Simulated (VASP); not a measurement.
Calculation: HSE06 screened hybrid (exact exchange on a k-mesh reduced by 3x3x1), VASP's PBE PAW potentials (set 64) (plane waves; VASP).

VASP input:

**KPOINTS**
```
Automatic mesh
0
Gamma
12 12 1
0 0 0
```

File POSCAR:
```
HfS2, 2 layers
1
    3.6102890995    -0.0000000000     0.0000000000
   -1.8051445498     3.1266018825    -0.0000000000
    0.0000000000     0.0000000000    25.0462637708
S Hf
4 2
Direct
  0.6666670000   0.3333330000   0.3240175876
  0.3333330000   0.6666670000   0.4400822138
  0.6666670000   0.3333330000   0.5599177862
  0.3333330000   0.6666670000   0.6759824124
  0.0000000000   0.0000000000   0.3821015992
  0.0000000000   1.0000000000   0.6178984008
```

INCAR:
```
AEXX  =  0.25
ALGO  =  Normal
EDIFF  =  1E-5
ENCUT  =  400
GGA  =  PE
HFSCREEN  =  0.2
ISIF  =  0
ISMEAR  =  0
ISYM  =  3
LASPH  =  .TRUE.
LCHARG  =  .FALSE.
LHFCALC  =  .TRUE.
LMAXMIX  =  6
LREAL  =  .FALSE.
LVHAR  =  .TRUE.
LWAVE  =  .FALSE.
NELM  =  50
NELMIN  =  4
NKREDX  =  3
NKREDY  =  3
PREC  =  Normal
PRECFOCK  =  Fast
SIGMA  =  0.05
SYMPREC  =  1E-4
SYSTEM  =  HfS2, 2 layers
```

POTCAR, in this order: S Hf_pv (PBE.64 set). Program: vasp_std. Read from the step before: WAVECAR.

Exact exchange is summed on a reduced mesh (NKRED).

Estimate the energy per atom (σ→0).

The energy per atom (σ→0) is -9.007 eV/atom.

**OSZICAR**
```
...
DAV:   2    -0.540524082404E+02    0.44405E-02   -0.73098E-02  1056   0.159E+00    0.235E+00
DAV:   3    -0.540445743463E+02    0.78339E-02   -0.40608E-02  1012   0.955E-01    0.227E+00
DAV:   4    -0.540450552188E+02   -0.48087E-03   -0.71170E-03  1108   0.404E-01    0.174E+00
DAV:   5    -0.540447309561E+02    0.32426E-03   -0.62329E-04  1188   0.124E-01    0.104E+00
DAV:   6    -0.540446754237E+02    0.55532E-04   -0.41070E-04  1132   0.869E-02    0.571E-01
DAV:   7    -0.540446859914E+02   -0.10568E-04   -0.52790E-05  1152   0.353E-02    0.322E-01
DAV:   8    -0.540446915291E+02   -0.55377E-05   -0.78034E-06   622   0.166E-02
   1 F= -.54044692E+02 E0= -.54044692E+02  d E =-.568491E-16
```

The cell is a sheet with vacuum, built from HfS2 (1T layered). The cell's shape comes from a PBE relaxation.
